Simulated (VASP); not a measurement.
```
Co
1.0
    1.25500    -2.17372     0.00000
    1.25500     2.17372     0.00000
    0.00000     0.00000     4.07000
Co
2
Direct
  0.36964   0.72598   0.25000
  0.66667   0.33333   0.75000
```
Starting moments (μB, in the order of the record's atoms Co Co): 1.8 1.8.

Calculation: PBE GGA, VASP's PBE PAW potentials (set 64) (plane waves; VASP). Settings: 400 eV cut-off, 13×13×7 Γ-centred mesh, first-order Methfessel-Paxton smearing of 0.10 eV, potentials Co.

Task: The ions are relaxed. Which structure does the run end with?

Result: 
```
Co
1.0
    1.25500    -2.17372     0.00000
    1.25500     2.17372     0.00000
    0.00000     0.00000     4.07000
Co
2
Direct
  0.35247   0.69683   0.25000
  0.68384   0.36248   0.75000
```
Space group P6_3/mmc (194), at a tolerance of 0.03 Å. The cell ends with 3.24 μB, on the sites 1.65 1.65 μB.

Task: How much energy does the relaxation gain?

Result: The energy (σ→0) changes by -9.3 meV/atom, in 4 ionic steps.

The compound is Co in the hcp structure. In the starting cell atoms are displaced from their ideal sites. This run relaxes the ions in a fixed cell. Symmetry was kept, so distortions that lower it aren't found.
